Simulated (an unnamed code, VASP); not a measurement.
# H14C7SN2O3 (ionic liquid EMIM+ methanesulfonate at 350 K) in two plane-wave programs, part 2 of 2

Aim: how closely do two programs agree when they are given the same cell, functional and k mesh? The cell is taken from a series of runs on this material, whose earlier steps may have relaxed, scaled, displaced or heated it; both programs get it as it stands.

VASP 6.6.1 and the unnamed code.

So far. Step 2 (VASP: single point, LDA): The run ends at a pressure of 0.41 GPa, with forces up to 6.9 eV/Å.

### Step 3. The unnamed code: single point, LDA

Level of this step: the unnamed code beside VASP: Kohn-Sham DFT, plane waves, LDA (unnamed code).

The unnamed code runs on its default PAW (the set named soft_2) files.

The same cell, functional (in two slightly different forms) and mesh now go to the unnamed code, which takes its cutoff from its data sets.

The input, input.yaml:

```yaml
crystal:
  lattice:
    - [12.49841, 0.0, 0.0]
    - [0.0, 12.49841, 0.0]
    - [0.0, 0.0, 12.49841]
  atoms:
    - { symbol: C, position: [0.38356, 0.28592, 0.73701] }
    - { symbol: C, position: [0.31288, 0.30274, 0.64648] }
    - { symbol: "N", position: [0.31751, 0.21987, 0.56623] }
    - { symbol: C, position: [0.28316, 0.11655, 0.56661] }
    - { symbol: C, position: [0.27948, 0.08803, 0.46118] }
    - { symbol: "N", position: [0.33603, 0.16353, 0.40323] }
    - { symbol: C, position: [0.36929, 0.15688, 0.29672] }
    - { symbol: C, position: [0.35874, 0.2457, 0.47219] }
    - { symbol: H, position: [0.37552, 0.3377, 0.805] }
    - { symbol: H, position: [0.46884, 0.29507, 0.71488] }
    - { symbol: H, position: [0.36976, 0.20476, 0.76977] }
    - { symbol: H, position: [0.23045, 0.29143, 0.67399] }
    - { symbol: H, position: [0.31775, 0.37941, 0.60911] }
    - { symbol: H, position: [0.25602, 0.07171, 0.63947] }
    - { symbol: H, position: [0.24932, 0.02046, 0.41518] }
    - { symbol: H, position: [0.32822, 0.09091, 0.2553] }
    - { symbol: H, position: [0.35135, 0.22798, 0.24511] }
    - { symbol: H, position: [0.45077, 0.13428, 0.28601] }
    - { symbol: H, position: [0.40058, 0.31808, 0.4553] }
    - { symbol: C, position: [0.71426, 0.65852, 0.82956] }
    - { symbol: C, position: [0.81717, 0.58984, 0.82971] }
    - { symbol: "N", position: [0.91116, 0.65901, 0.80552] }
    - { symbol: C, position: [0.96136, 0.66488, 0.71003] }
    - { symbol: C, position: [0.04904, 0.73006, 0.71828] }
    - { symbol: "N", position: [0.04604, 0.75514, 0.82903] }
    - { symbol: C, position: [0.12494, 0.82843, 0.87553] }
    - { symbol: C, position: [0.96094, 0.71402, 0.87905] }
    - { symbol: H, position: [0.6599, 0.63741, 0.76336] }
    - { symbol: H, position: [0.73166, 0.74744, 0.82081] }
    - { symbol: H, position: [0.6647, 0.64433, 0.90265] }
    - { symbol: H, position: [0.82137, 0.55602, 0.91111] }
    - { symbol: H, position: [0.81042, 0.52534, 0.77183] }
    - { symbol: H, position: [0.9301, 0.61995, 0.63617] }
    - { symbol: H, position: [0.11174, 0.74892, 0.6721] }
    - { symbol: H, position: [0.10803, 0.85151, 0.95661] }
    - { symbol: H, position: [0.20469, 0.78444, 0.88049] }
    - { symbol: H, position: [0.12936, 0.89753, 0.81741] }
    - { symbol: H, position: [0.94058, 0.71691, 0.9626] }
    - { symbol: C, position: [0.91355, 0.26832, 0.27173] }
    - { symbol: C, position: [0.96812, 0.16224, 0.28566] }
    - { symbol: "N", position: [0.05071, 0.14684, 0.20681] }
    - { symbol: C, position: [0.08078, 0.05395, 0.15734] }
    - { symbol: C, position: [0.16806, 0.0763, 0.09933] }
    - { symbol: "N", position: [0.1837, 0.18452, 0.11265] }
    - { symbol: C, position: [0.26633, 0.24161, 0.04711] }
    - { symbol: C, position: [0.11243, 0.22433, 0.17754] }
    - { symbol: H, position: [0.84555, 0.27995, 0.32493] }
    - { symbol: H, position: [0.88278, 0.26368, 0.19231] }
    - { symbol: H, position: [0.95702, 0.34249, 0.26797] }
    - { symbol: H, position: [0.00669, 0.14799, 0.36099] }
    - { symbol: H, position: [0.90577, 0.09374, 0.28458] }
    - { symbol: H, position: [0.03469, 0.98351, 0.17351] }
    - { symbol: H, position: [0.21842, 0.03494, 0.04181] }
    - { symbol: H, position: [0.23614, 0.2479, 0.96655] }
    - { symbol: H, position: [0.28943, 0.32187, 0.08225] }
    - { symbol: H, position: [0.33992, 0.19326, 0.05009] }
    - { symbol: H, position: [0.11925, 0.30193, 0.21456] }
    - { symbol: C, position: [0.51662, 0.94479, 0.18553] }
    - { symbol: C, position: [0.53774, 0.83529, 0.13753] }
    - { symbol: "N", position: [0.45987, 0.76087, 0.16706] }
    - { symbol: C, position: [0.34794, 0.77522, 0.17379] }
    - { symbol: C, position: [0.3064, 0.67681, 0.20253] }
    - { symbol: "N", position: [0.39658, 0.60708, 0.21515] }
    - { symbol: C, position: [0.39053, 0.49168, 0.23163] }
    - { symbol: C, position: [0.48675, 0.6601, 0.1929] }
    - { symbol: H, position: [0.52993, 0.94875, 0.26935] }
    - { symbol: H, position: [0.4343, 0.96984, 0.1837] }
    - { symbol: H, position: [0.56413, 0.01308, 0.15032] }
    - { symbol: H, position: [0.54905, 0.83328, 0.04861] }
    - { symbol: H, position: [0.61723, 0.80495, 0.16816] }
    - { symbol: H, position: [0.31094, 0.85369, 0.16386] }
    - { symbol: H, position: [0.22743, 0.64074, 0.20172] }
    - { symbol: H, position: [0.42085, 0.472, 0.30571] }
    - { symbol: H, position: [0.31069, 0.46782, 0.22308] }
    - { symbol: H, position: [0.43401, 0.4618, 0.16648] }
    - { symbol: H, position: [0.5656, 0.61758, 0.19568] }
    - { symbol: C, position: [0.90455, 0.0047, 0.61755] }
    - { symbol: C, position: [0.0114, 0.06307, 0.62057] }
    - { symbol: "N", position: [0.00475, 0.14881, 0.69714] }
    - { symbol: C, position: [0.98812, 0.25429, 0.66836] }
    - { symbol: C, position: [0.97893, 0.30638, 0.76527] }
    - { symbol: "N", position: [0.97907, 0.22762, 0.84144] }
    - { symbol: C, position: [0.96003, 0.2411, 0.95448] }
    - { symbol: C, position: [0.00486, 0.13258, 0.80178] }
    - { symbol: H, position: [0.8731, 0.99502, 0.70147] }
    - { symbol: H, position: [0.90575, 0.9247, 0.58183] }
    - { symbol: H, position: [0.84764, 0.04454, 0.56575] }
    - { symbol: H, position: [0.07824, 0.01389, 0.64473] }
    - { symbol: H, position: [0.03444, 0.10447, 0.5442] }
    - { symbol: H, position: [0.99394, 0.28569, 0.58799] }
    - { symbol: H, position: [0.96912, 0.38985, 0.77903] }
    - { symbol: H, position: [0.99336, 0.32228, 0.98188] }
    - { symbol: H, position: [0.87509, 0.24954, 0.97403] }
    - { symbol: H, position: [0.99651, 0.17409, 0.00426] }
    - { symbol: H, position: [0.01502, 0.06216, 0.84431] }
    - { symbol: C, position: [0.41022, 0.79767, 0.5134] }
    - { symbol: C, position: [0.33831, 0.70695, 0.55277] }
    - { symbol: "N", position: [0.38957, 0.65696, 0.64478] }
    - { symbol: C, position: [0.46448, 0.5765, 0.6403] }
    - { symbol: C, position: [0.48856, 0.55757, 0.74621] }
    - { symbol: "N", position: [0.43033, 0.63571, 0.80778] }
    - { symbol: C, position: [0.44339, 0.64317, 0.92405] }
    - { symbol: C, position: [0.36914, 0.69116, 0.74337] }
    - { symbol: H, position: [0.46693, 0.77149, 0.45218] }
    - { symbol: H, position: [0.46229, 0.82445, 0.57956] }
    - { symbol: H, position: [0.36204, 0.86259, 0.47662] }
    - { symbol: H, position: [0.26323, 0.74122, 0.58868] }
    - { symbol: H, position: [0.3089, 0.65057, 0.48741] }
    - { symbol: H, position: [0.48369, 0.54583, 0.56751] }
    - { symbol: H, position: [0.53875, 0.49589, 0.78383] }
    - { symbol: H, position: [0.43462, 0.5631, 0.95677] }
    - { symbol: H, position: [0.511, 0.68767, 0.94713] }
    - { symbol: H, position: [0.36812, 0.67652, 0.94272] }
    - { symbol: H, position: [0.32046, 0.75527, 0.76265] }
    - { symbol: C, position: [0.751, 0.87269, 0.38135] }
    - { symbol: C, position: [0.74519, 0.76429, 0.43592] }
    - { symbol: "N", position: [0.75665, 0.67434, 0.35956] }
    - { symbol: C, position: [0.7302, 0.57106, 0.38538] }
    - { symbol: C, position: [0.76759, 0.50197, 0.30756] }
    - { symbol: "N", position: [0.82397, 0.56906, 0.23926] }
    - { symbol: C, position: [0.86167, 0.52989, 0.13971] }
    - { symbol: C, position: [0.82263, 0.66972, 0.2759] }
    - { symbol: H, position: [0.83061, 0.89026, 0.36365] }
    - { symbol: H, position: [0.72259, 0.93778, 0.43] }
    - { symbol: H, position: [0.70058, 0.87091, 0.3039] }
    - { symbol: H, position: [0.80382, 0.75267, 0.50525] }
    - { symbol: H, position: [0.67224, 0.75324, 0.48398] }
    - { symbol: H, position: [0.68096, 0.55621, 0.45417] }
    - { symbol: H, position: [0.76164, 0.41967, 0.29564] }
    - { symbol: H, position: [0.86863, 0.60348, 0.08719] }
    - { symbol: H, position: [0.9408, 0.48755, 0.15654] }
    - { symbol: H, position: [0.81198, 0.47333, 0.09638] }
    - { symbol: H, position: [0.85938, 0.73944, 0.23779] }
    - { symbol: C, position: [0.48354, 0.04111, 0.90044] }
    - { symbol: S, position: [0.37043, 0.96682, 0.8577] }
    - { symbol: O, position: [0.407, 0.92949, 0.75346] }
    - { symbol: O, position: [0.35069, 0.88384, 0.92992] }
    - { symbol: O, position: [0.28582, 0.04348, 0.84042] }
    - { symbol: H, position: [0.46023, 0.10036, 0.95522] }
    - { symbol: H, position: [0.50202, 0.09072, 0.82861] }
    - { symbol: H, position: [0.54846, 0.98911, 0.93432] }
    - { symbol: C, position: [0.12989, 0.80411, 0.33202] }
    - { symbol: S, position: [0.06309, 0.86686, 0.44148] }
    - { symbol: O, position: [0.01847, 0.96076, 0.3878] }
    - { symbol: O, position: [0.98352, 0.79115, 0.47456] }
    - { symbol: O, position: [0.14387, 0.87712, 0.52069] }
    - { symbol: H, position: [0.1659, 0.72754, 0.36396] }
    - { symbol: H, position: [0.19641, 0.85365, 0.31001] }
    - { symbol: H, position: [0.08166, 0.793, 0.2591] }
    - { symbol: C, position: [0.69071, 0.2079, 0.60841] }
    - { symbol: S, position: [0.67961, 0.34524, 0.57344] }
    - { symbol: O, position: [0.7764, 0.36168, 0.50961] }
    - { symbol: O, position: [0.5784, 0.3474, 0.51409] }
    - { symbol: O, position: [0.67587, 0.4074, 0.67093] }
    - { symbol: H, position: [0.7585, 0.19914, 0.662] }
    - { symbol: H, position: [0.70246, 0.16662, 0.53178] }
    - { symbol: H, position: [0.61571, 0.18003, 0.64396] }
    - { symbol: C, position: [0.01849, 0.53781, 0.40983] }
    - { symbol: S, position: [0.11871, 0.45688, 0.47085] }
    - { symbol: O, position: [0.09385, 0.35079, 0.4293] }
    - { symbol: O, position: [0.22251, 0.50562, 0.44262] }
    - { symbol: O, position: [0.09693, 0.46237, 0.58628] }
    - { symbol: H, position: [0.03856, 0.5589, 0.33014] }
    - { symbol: H, position: [0.01988, 0.6074, 0.4647] }
    - { symbol: H, position: [0.93982, 0.50297, 0.40498] }
    - { symbol: C, position: [0.78761, 0.05859, 0.04818] }
    - { symbol: S, position: [0.84189, 0.9286, 0.04023] }
    - { symbol: O, position: [0.86605, 0.89572, 0.1494] }
    - { symbol: O, position: [0.7516, 0.87239, 0.99723] }
    - { symbol: O, position: [0.9342, 0.93649, 0.97255] }
    - { symbol: H, position: [0.72082, 0.06192, 0.10256] }
    - { symbol: H, position: [0.76342, 0.08779, 0.96735] }
    - { symbol: H, position: [0.84545, 0.10862, 0.08298] }
    - { symbol: C, position: [0.19488, 0.4795, 0.89204] }
    - { symbol: S, position: [0.12088, 0.52783, 0.01048] }
    - { symbol: O, position: [0.17233, 0.62989, 0.01306] }
    - { symbol: O, position: [0.00993, 0.52709, 0.97976] }
    - { symbol: O, position: [0.15222, 0.4543, 0.09199] }
    - { symbol: H, position: [0.16948, 0.39882, 0.87316] }
    - { symbol: H, position: [0.2742, 0.47413, 0.92346] }
    - { symbol: H, position: [0.17759, 0.53577, 0.83178] }
    - { symbol: C, position: [0.60868, 0.32317, 0.92421] }
    - { symbol: S, position: [0.60413, 0.35601, 0.05887] }
    - { symbol: O, position: [0.6988, 0.30674, 0.09957] }
    - { symbol: O, position: [0.60021, 0.47112, 0.06157] }
    - { symbol: O, position: [0.50904, 0.30315, 0.0985] }
    - { symbol: H, position: [0.52279, 0.34072, 0.90219] }
    - { symbol: H, position: [0.63492, 0.24294, 0.90935] }
    - { symbol: H, position: [0.658, 0.37251, 0.88309] }
kpoints:
  mp_grid: { grid: [1, 1, 1] }
hamiltonian:
  xc: lda
scf:
  occupations: { method: fixed }
output:
  forces: true
  stress: true
  populations: true
  dos:
    method: { smearing: { sigma: 0.08 } }
    de: 0.1
    projected: { site_lists: { C: [C], H: [H], "N": ["N"], O: [O], S: [S] } }
  eigenvalues: true
  write_density: true
  write_potential: true
  volumetric_format: npy
  elf: true
```

Launch:

```console
> dft run input.yaml --threads 4 --pin off --max-ram 8192MiB --backend cpu --events-out ev --progress --plain --runs-dir out
```

Numbers of over 12 decimals in the logs are rounded to 6 here.

The program printed:

```text
Engine: dft, x86_64-unknown-linux-gnu
Pseudopotentials: kind: paw
Pseudopotential: C, paw, valence charge 4, recommended cutoff 420 eV (normal), C.paw
Pseudopotential: N, paw, valence charge 5, recommended cutoff 420 eV (normal), N.paw
Pseudopotential: H, paw, valence charge 1, recommended cutoff 420 eV (normal), H.paw
Pseudopotential: S, paw, valence charge 6, recommended cutoff 420 eV (normal), S.paw
Pseudopotential: O, paw, valence charge 6, recommended cutoff 420 eV (normal), O.paw
Functional definition: SPW92
  exchange = slater_x
  correlation = pw_c
Crystal: 189 atoms, lattice volume = 1952.380 Å³
Basis set: ecut = 420 eV, 38161 PW (Γ)
Bands: 455, of which v1, the nominal top of the filled ones, is band 266 counted from 1 (265 counted from 0)
Symmetry: 1 space group operations
Space group: P1 (ITA 1), of the structure as read, at distance tolerance 1.2e-4 Å
k-points: 1
Non-local potential: C, projectors of the file, l = 0: 2, l = 1: 2, l = 2: 1
Non-local potential: N, projectors of the file, l = 0: 2, l = 1: 2, l = 2: 1
Non-local potential: H, projectors of the file, l = 0: 2, l = 1: 1
Non-local potential: S, projectors of the file, l = 0: 2, l = 1: 2, l = 2: 2
Non-local potential: O, projectors of the file, l = 0: 2, l = 1: 2, l = 2: 1
PAW form: soft (Blöchl's): semilocal exchange-correlation on the pseudo side does not see the compensation charge
PAW frozen core: C, regenerated for the run's functional, and the local potential with it (the file was generated under x = pbe(κ = 0.804, μ = 0.219515), c = pbe(β = 0.066725))
PAW frozen core: N, regenerated for the run's functional, and the local potential with it (the file was generated under x = pbe(κ = 0.804, μ = 0.219515), c = pbe(β = 0.066725))
PAW frozen core: S, regenerated for the run's functional, and the local potential with it (the file was generated under x = pbe(κ = 0.804, μ = 0.219515), c = pbe(β = 0.066725))
PAW frozen core: O, regenerated for the run's functional, and the local potential with it (the file was generated under x = pbe(κ = 0.804, μ = 0.219515), c = pbe(β = 0.066725))
PAW one-centre angular grid: C, 110 points (default); XC on 64 Gauss nodes
PAW one-centre angular grid: N, 110 points (default); XC on 64 Gauss nodes
PAW one-centre angular grid: H, 110 points (default); XC on 64 Gauss nodes
PAW one-centre angular grid: S, 110 points (default); XC on 64 Gauss nodes
PAW one-centre angular grid: O, 110 points (default); XC on 64 Gauss nodes
Initial density: superposition of atomic densities (neutral atoms: chi_scale 0, normalization atom), corrected by the library's trained network
Initial wavefunctions: pseudopotential atomic-orbital guess
Functional: x = slater, c = lda
SCF iter   1: F=—  HF=-36411.234043 eV  |F-HF|=—  |Δ(HF+E_count)|=         —  Δρ=1.08e-2  dr2=1.74e0  ethr=1.77e-3  ⟨swp⟩=4.0  Hψ=1712  notcnv=0  defer=184
preconditioner: auto → Resta (q_TF=auto, 2.197 Å⁻¹)  ε∞=2.6  [insulator: Δε(μ)=3.218 eV  Ē_g=15.132 eV  n_scr=364 (ndim 8)  ℏωp=18.9 eV  f_vac=0.212  ε∞_Penn≈2.6]
SCF iter   2: F=—  HF=-36410.720949 eV  |F-HF|=—  |Δ(HF+E_count)|=   5.13e-1  Δρ=4.58e-3  dr2=2.98e-1  ethr=3.27e-4  ⟨swp⟩=2.0  Hψ=728  notcnv=0  defer=186
SCF iter   3: F=—  HF=-36410.630145 eV  |F-HF|=—  |Δ(HF+E_count)|=   9.08e-2  Δρ=1.95e-3  dr2=7.38e-2  ethr=5.59e-5  ⟨swp⟩=2.0  Hψ=532  notcnv=0  defer=187
SCF iter   4: F=—  HF=-36410.608727 eV  |F-HF|=—  |Δ(HF+E_count)|=   2.14e-2  Δρ=4.53e-4  dr2=5.16e-3  ethr=1.39e-5  ⟨swp⟩=2.0  Hψ=510  notcnv=0  defer=187
SCF iter   5: F=—  HF=-36410.608477 eV  |F-HF|=—  |Δ(HF+E_count)|=   2.50e-4  Δρ=3.04e-4  dr2=1.79e-3  ethr=9.70e-7  ⟨swp⟩=2.0  Hψ=539  notcnv=0  defer=187
SCF iter   6: F=—  HF=-36410.608306 eV  |F-HF|=—  |Δ(HF+E_count)|=   1.71e-4  Δρ=1.10e-4  dr2=2.47e-4  ethr=3.36e-7  ⟨swp⟩=2.0  Hψ=778  notcnv=0  defer=183
SCF iter   7: F=—  HF=-36410.608308 eV  |F-HF|=—  |Δ(HF+E_count)|=   1.83e-6  Δρ=3.40e-5  dr2=2.66e-5  ethr=4.65e-8  ⟨swp⟩=2.0  Hψ=526  notcnv=0  defer=183
SCF iter   8: F=—  HF=-36410.611653 eV  |F-HF|=—  |Δ(HF+E_count)|=   3.35e-3  Δρ=1.40e-5  dr2=4.21e-6  ethr=5.00e-9  ⟨swp⟩=2.0  Hψ=526  notcnv=0  defer=183
SCF iter   9: F=—  HF=-36410.611656 eV  |F-HF|=—  |Δ(HF+E_count)|=   2.86e-6  Δρ=6.50e-6  dr2=9.10e-7  ethr=7.92e-10  ⟨swp⟩=2.0  Hψ=535  notcnv=0  defer=183
SCF iter  10: F=—  HF=-36410.611657 eV  |F-HF|=—  |Δ(HF+E_count)|=   5.98e-7  Δρ=2.53e-6  dr2=1.41e-7  ethr=1.71e-10  ⟨swp⟩=2.0  Hψ=537  notcnv=0  defer=183
SCF iter  11: F=-36410.611657 eV  HF=-36410.611657 eV  |F-HF|=2.60e-8  |Δ(HF+E_count)|=   1.02e-7  Δρ=1.10e-6  dr2=2.65e-8  ethr=1.88e-11  ⟨swp⟩=21.0  Hψ=4286  notcnv=0
SCF 1 converged in 11 iterations: F = -36410.611657 eV  dr2 = 2.65e-8
[...]
k-point 0: bands = [... 262 lower, -0.0276, 0.0676, 0.1558, 0.2619, 3.2536, 3.4650, 3.5478, 3.5659, ... 185 higher]
--- Löwdin populations: 189 sites ---
  site symbol       q [e]
     0      C      4.4941
     1      C      4.1817
     2      N      4.9135
     3      C      4.0643
     4      C      4.0614
     5      N      4.9430
     6      C      4.3805
     7      C      3.9267
     8      H      0.7992
     9      H      0.8050
    10      H      0.8006
    11      H      0.7802
    12      H      0.7673
    13      H      0.7545
    14      H      0.7765
    15      H      0.7995
    16      H      0.7832
    17      H      0.7591
    18      H      0.7377
    19      C      4.4819
    20      C      4.1954
    21      N      4.9318
    22      C      4.0492
    23      C      4.0938
[...]
181      C      4.7341
   182      S      3.6066
   183      O      6.8293
   184      O      6.8346
   185      O      6.8421
   186      H      0.8144
   187      H      0.7796
   188      H      0.7584
  spilling = 0.016261 (of n_electrons = 532.000000)
```

Elapsed: 13 s, on 4 threads of AMD EPYC 9R45 (Zen 5), shared host; peak memory 2.6 GiB.

Reading the cycles: dr2 is the Hartree energy of the density residual (eV), the measure of convergence; HF is the Harris–Foulkes estimate of the energy, which meets the free energy F at convergence.

### Step 4. Comparison

Known differences besides the potentials themselves: the two LDA forms differ slightly; fixed occupations in the unnamed code, narrow Gaussian smearing in VASP; the cutoff is 420 eV in the unnamed code and 600 eV in VASP (PREC = Accurate, projectors in real space); VASP's log shows a relativistic correction to its local exchange, the unnamed code's none. Total energies have different zeros and are not compared.

The two programs side by side:

| quantity | unnamed code | VASP | difference |
| --- | --- | --- | --- |
| pressure (GPa) | 0.85 | 0.41 | +0.44 |
| gap on the k mesh (eV) | 2.992 | 3.004 | -0.012 |

Forces on 9 of the 189 atoms, those with the largest forces and the largest differences (eV/Å; atoms numbered as in POSCAR):

```
atom        unnamed x, y, z           VASP x, y, z
 C10  -4.305, -1.798, 5.233  -4.247, -1.792, 5.137
 C33   -1.677, 1.822, 4.443   -1.619, 1.752, 4.379
 C40    0.201, 4.160, 1.039    0.168, 4.064, 1.069
 N61  2.572, -2.971, -0.012   2.581, -2.976, 0.044
S162   2.444, 2.385, -3.805   2.188, 2.068, -3.681
S167  2.024, -1.167, -4.345  1.995, -1.100, -4.155
O170  -0.984, -2.850, 3.236  -0.862, -2.322, 2.776
O174    1.920, 1.297, 1.794    1.532, 1.250, 1.424
O186  -0.072, -1.118, 2.352  -0.210, -0.798, 2.009
```

The forces differ by 89 meV/Å r.m.s., which is 8.3 % of the r.m.s. force of 1.074 eV/Å (both taken over all components). A gap on the mesh is an upper bound, since the band edges may lie between its points.

### Step 5. Summary of results

```
r.m.s. force difference (single point, LDA) : 8.3 % of the r.m.s. force
```

The r.m.s. force difference is 8.3 % of the r.m.s. force (single point, LDA), beyond the 3 % picked in this series as the mark of a large difference. What causes the difference of the single point, LDA pair stays open here. How closely two codes agree says nothing of how well the functional describes the real material.

[Lines on the potential files, build, host, timing and source positions are cut from VASP's logs without a mark.]

[Logs are printed without paths, hosts, clocks, repeated set-up lines and the standing remarks that a program may print on its own settings, such as how far it seeks lower states.]

[Hosts, paths, dates, database ids (printed as entryN), source tags and the programs' standing remarks are cut or masked in the printed files.]

[VASP runs that did not converge can be left out without a line of their own.]
